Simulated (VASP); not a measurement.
Level of theory: PBE GGA with D3 dispersion (Becke-Johnson damping), VASP's PBE PAW potentials (set 64) (plane waves; VASP 6.6.1).

Input for VASP

### INCAR
```
SYSTEM  =  MoTe2 on Cu
PREC  =  Normal; ENCUT  =  350; LREAL  =  Auto
LASPH  =  .True.; SYMPREC  =  1E-4
EDIFF  =  1E-6; NELM  =  100; NELMIN  =  4
ALGO  =  Normal; LMAXMIX  =  4
ISMEAR  =  1; SIGMA  =  0.1
GGA  =  PE; IVDW  =  12
LWAVE  =  .False.; LCHARG  =  .False.; LORBIT  =  11
LVHAR  =  .True.
DIPOL  =  0.5 0.5 0.5
LDIPOL  =  .True.; IDIPOL  =  3
```

KPOINTS:
```
Automatic mesh
0
Gamma
4 4 1
0 0 0
```

File POSCAR:
```
MoTe2 on Cu
1
    7.0400000000     0.0000000000     0.0000000000
   -3.5200000000     6.0968190000     0.0000000000
    0.0000000000     0.0000000000    27.7543830000
Cu Te Mo
28 8 4
Direct
  0.0000000000   0.0000000000   0.2800498250
  0.1871228463   0.2335703289   0.3523558788
  0.2330649289   0.0487269194   0.4246810510
  0.0000000000   0.0000000000   0.4961025403
  0.1415646785   0.4272153968   0.2803260699
  0.3333330000   0.6666670000   0.3510480617
  0.3745006112   0.4729281578   0.4231439787
  0.1372819254   0.4306645393   0.4934965575
  0.2856507183   0.8584353215   0.2803260699
  0.4740980719   0.0948556630   0.3530361365
  0.5270718422   0.9015724534   0.4231439787
  0.2933826139   0.8627180746   0.4934965575
  0.4292233682   0.2853410954   0.2806730546
  0.6207575912   0.5259019281   0.3530361365
  0.6666670000   0.3333330000   0.4239969374
  0.4257755918   0.2890600369   0.4940162512
  0.5727846032   0.7143492817   0.2803260699
  0.7664296711   0.9535525174   0.3523558788
  0.8156619904   0.7669350711   0.4246810510
  0.5693354607   0.7066173861   0.4934965575
  0.7146589046   0.1438822728   0.2806730546
  0.9051443370   0.3792424088   0.3530361365
  0.9512730806   0.1843380096   0.4246810510
  0.7109399631   0.1367155549   0.4940162512
  0.8561177272   0.5707766318   0.2806730546
  0.0464474826   0.8128771537   0.3523558788
  0.0984275466   0.6254993888   0.4231439787
  0.8632844451   0.5742244082   0.4940162512
  0.4981673083   0.4971692263   0.7192313299
  0.4991290604   0.5011819276   0.5885657921
  0.5028307737   0.0009980820   0.7192313299
  0.4988180724   0.9979471327   0.5885657921
  0.9990019180   0.5018326917   0.7192313299
  0.0020528673   0.5008709396   0.5885657921
  0.0000000000   0.0000000000   0.7176190710
  0.0000000000   0.0000000000   0.5899371839
  0.6666670000   0.3333330000   0.6530289842
  0.6651936489   0.8324969280   0.6528953653
  0.1673042791   0.3348063511   0.6528953653
  0.1675030720   0.8326957209   0.6528953653
```

POTCAR, in this order: Cu Te Mo (PBE.64 set). Program: vasp_std. Read from the step before: WAVECAR.

The resulting files:

File OUTCAR:
```
 ion  position               nearest neighbor table
   1  0.000  0.000  0.280-  18 2.51  26 2.51   2 2.51   9 2.65  17 2.65   5 2.65  21 2.66  13 2.66
                            25 2.66
   2  0.187  0.234  0.352-   7 2.49   3 2.50   1 2.51  23 2.52  13 2.52   5 2.53  18 2.61  26 2.61
                            10 2.65  22 2.65   6 2.69  14 2.70
   3  0.233  0.049  0.425-  12 2.47  16 2.47   4 2.49   2 2.50  26 2.52  10 2.53  23 2.60  19 2.60
                             7 2.63  27 2.64  15 2.69  11 2.74
   4  0.000  0.000  0.496-   3 2.49  23 2.49  19 2.49  36 2.60  24 2.65  16 2.65  28 2.65  12 2.68
                            20 2.68   8 2.68
   5  0.142  0.427  0.280-   6 2.50  22 2.53   2 2.53  21 2.65   1 2.65  25 2.66  13 2.67  17 2.68
                             9 2.68
   6  0.333  0.667  0.351-   9 2.50   5 2.50  17 2.50  27 2.52  11 2.52   7 2.52  10 2.66  22 2.66
                            14 2.66  26 2.69  18 2.69   2 2.69
   7  0.375  0.473  0.423-  16 2.48  20 2.48   8 2.49   2 2.49  14 2.51   6 2.52   3 2.63  23 2.64
                            27 2.65  11 2.65  15 2.69  19 2.74
   8  0.137  0.431  0.493-  23 2.47  27 2.48   7 2.49  28 2.59  24 2.66  20 2.67  12 2.67  16 2.67
                             4 2.68  34 2.93
   9  0.286  0.858  0.280-   6 2.50  10 2.53  26 2.53  13 2.65   1 2.65  21 2.66  25 2.67  17 2.68
                             5 2.68
  10  0.474  0.095  0.353-  15 2.50  11 2.51  13 2.52   3 2.53   9 2.53  21 2.54   2 2.65  26 2.65
                             6 2.66  22 2.67  14 2.67  18 2.70
  11  0.527  0.902  0.423-  24 2.48  12 2.48  20 2.49  18 2.49  10 2.51   6 2.52  23 2.63  19 2.64
                            27 2.65   7 2.65  15 2.69   3 2.74
  12  0.293  0.863  0.493-   3 2.47  11 2.48  27 2.49  24 2.59  16 2.66  20 2.67   8 2.67  28 2.67
                             4 2.68  32 2.93
...
```

OSZICAR:
```
       N       E                     dE             d eps       ncg     rms          rms(c)
DAV:   1    -0.170172863267E+03   -0.17017E+03   -0.48583E-03  3536   0.143E+00    0.228E-01
DAV:   2    -0.170242266005E+03   -0.69403E-01   -0.15743E-01  2816   0.863E+00    0.112E+00
DAV:   3    -0.170169416931E+03    0.72849E-01   -0.85459E-02  2488   0.746E+00    0.813E-02
DAV:   4    -0.170169455488E+03   -0.38557E-04   -0.12780E-03  2704   0.345E-01    0.305E-02
DAV:   5    -0.170169451405E+03    0.40825E-05   -0.30110E-04  2368   0.174E-01    0.178E-02
DAV:   6    -0.170169461202E+03   -0.97971E-05   -0.10594E-04  2464   0.497E-02    0.138E-02
DAV:   7    -0.170169459620E+03    0.15819E-05   -0.24659E-06  1336   0.222E-02    0.104E-02
DAV:   8    -0.170169458698E+03    0.92265E-06   -0.29653E-06  1304   0.312E-02
   1 F= -.18912170E+03 E0= -.18911628E+03  d E =-.162594E-01
```

File OUTCAR:
```
------------------------ aborting loop because EDIFF is reached ----------------------------------------
 Edisp (eV)  -18.95224
  FORCE on cell =-STRESS in cart. coord.  units (eV):
  Direction    XX          YY          ZZ          XY          YZ          ZX
  --------------------------------------------------------------------------------------
  Total     -31.29842   -31.29842    -3.98868    -0.00005     0.00000     0.00000
  in kB     -42.09451   -42.09451    -5.36454    -0.00007     0.00000     0.00000
  external pressure =      -29.85 kB  Pullay stress =        0.00 kB
  volume of cell :     1191.26
      direct lattice vectors                 reciprocal lattice vectors
     7.040000000  0.000000000  0.000000000     0.142045455  0.082009979  0.000000000
    -3.520000000  6.096819000  0.000000000     0.000000000  0.164019959  0.000000000
     0.000000000  0.000000000 27.754383000     0.000000000  0.000000000  0.036030345
 POSITION                                       TOTAL-FORCE (eV/Angst)
 -----------------------------------------------------------------------------------
      0.00000      0.00000      7.77261        -0.000000      0.000000      0.026642
      0.49518      1.42404      9.77942         0.032195      0.135417     -0.145806
      1.46926      0.29708     11.78676         0.206461      0.007516     -0.152381
      0.00000      0.00000     13.76902        -0.000000      0.000000      0.353162
     -0.50718      2.60465      7.78028         0.001154      0.007023      0.081452
     -0.00000      4.06455      9.74312        -0.000000      0.000000      0.049286
      0.97178      2.88336     11.74410        -0.007747      0.077867     -0.146302
     -0.54947      2.62568     13.69669        -0.022699      0.035216      0.344176
     -1.01071      5.23372      7.78028         0.005505     -0.004510      0.081452
      3.00376      0.57832      9.79830         0.067428     -0.019384     -0.092675
      0.53705      5.49672     11.74410        -0.063561     -0.045643     -0.146302
     -0.97135      5.25984     13.69669         0.041847      0.002050      0.344176
      2.01733      1.73967      7.78991        -0.004858      0.035456      0.113608
      2.51896      3.20633      9.79830        -0.050501     -0.048703     -0.092675
      3.52000      2.03227     11.76777        -0.000000      0.000000      0.037068
      1.97997      1.76235     13.71112         0.092340      0.032714      0.329705
      1.51789      4.35526      7.78028        -0.006659     -0.002512      0.081452
      2.03916      5.81364      9.77942        -0.133373     -0.039827     -0.145806
      3.04265      4.67586     11.78676        -0.096722     -0.182559     -0.152381
      1.52083      4.30812     13.69669        -0.019148     -0.037266      0.344176
      4.52473      0.87722      7.78991        -0.028277     -0.021936      0.113608
      5.03728      2.31217      9.79830        -0.016927      0.068087     -0.092675
      6.04809      1.12388     11.78676        -0.109740      0.175043     -0.152381
      4.52378      0.83353     13.71112        -0.074501      0.063612      0.329705
      4.01794      3.47992      7.78991         0.033135     -0.013521      0.113608
     -2.53434      4.95596      9.77942         0.101177     -0.095591     -0.145806
     -1.50883      3.81356     11.74410         0.071308     -0.032224     -0.146302
      4.05625      3.50094     13.71112        -0.017839     -0.096326      0.329705
      1.75706      3.03115     19.96182         0.016750      0.149118     -0.360382
      1.74971      3.05562     16.33528         0.157848     -0.158771     -0.652806
      3.53642      0.00609     19.96182        -0.137515     -0.060053     -0.360382
     -0.00109      6.08430     16.33528         0.058576      0.216086     -0.652806
      5.26652      3.05958     19.96182         0.120765     -0.089065     -0.360382
     -1.74861      3.05372     16.33528        -0.216424     -0.057315     -0.652806
      0.00000      0.00000     19.91707        -0.000000      0.000000      0.046752
      0.00000      0.00000     16.37334        -0.000000      0.000000     -0.548753
      3.52000      2.03227     18.12442        -0.000000      0.000000      0.387553
      1.75257      5.07558     18.12071        -0.053122     -0.120972      0.564174
     -0.00070      2.04125     18.12071        -0.078204      0.106491      0.564174
     -1.75187      5.07680     18.12071         0.131326      0.014481      0.564174
 -----------------------------------------------------------------------------------
    total drift:                               -0.000299      0.001408     -0.019255
  FREE ENERGIE OF THE ION-ELECTRON SYSTEM (eV)
  ---------------------------------------------------
  free  energy   TOTEN  =      -189.1216955766 eV

  energy  without entropy=     -189.1054362058  energy(sigma->0) =     -189.11627579

 total charge

# of ion       s       p       d       tot
------------------------------------------
    1        0.443   0.258   9.190   9.891
    2        0.437   0.361   9.176   9.973
    3        0.437   0.379   9.171   9.988
    4        0.431   0.351   9.167   9.949
    5        0.436   0.258   9.188   9.883
    6        0.434   0.356   9.175   9.965
    7        0.437   0.368   9.176   9.981
    8        0.436   0.299   9.192   9.927
    9        0.436   0.258   9.188   9.883
   10        0.431   0.354   9.174   9.958
   11        0.437   0.368   9.176   9.981
   12        0.436   0.299   9.192   9.927
   13        0.437   0.258   9.188   9.883
   14        0.431   0.354   9.174   9.958
   15        0.430   0.366   9.169   9.965
   16        0.433   0.299   9.190   9.922
   17        0.436   0.258   9.188   9.883
   18        0.437   0.361   9.176   9.973
   19        0.437   0.379   9.171   9.988
   20        0.436   0.299   9.192   9.927
   21        0.437   0.258   9.188   9.883
   22        0.431   0.354   9.174   9.958
   23        0.437   0.379   9.171   9.988
   24        0.433   0.299   9.190   9.922
   25        0.437   0.258   9.188   9.883
   26        0.437   0.361   9.176   9.973
   27        0.437   0.368   9.176   9.981
   28        0.433   0.299   9.190   9.922
   29        1.384   1.968   0.058   3.411
   30        1.379   1.960   0.083   3.422
   31        1.384   1.968   0.058   3.411
   32        1.379   1.960   0.083   3.422
   33        1.384   1.968   0.058   3.411
   34        1.379   1.960   0.083   3.422
   35        1.384   1.976   0.062   3.422
   36        1.377   1.977   0.089   3.444
   37        0.350   0.426   4.394   5.170
   38        0.355   0.436   4.415   5.206
   39        0.355   0.436   4.415   5.206
   40        0.355   0.436   4.415   5.206
--------------------------------------------------
tot         24.662  26.533 275.277 326.472
```
(Selected blocks of OUTCAR.)

This is a single-point run: the electronic loop converged, but the atoms were not relaxed at these settings, and forces of up to 0.69 eV/Å remain.

The cell is a stack of two materials on one in-plane lattice, with the copper stretched in the plane to fit the MoTe2.
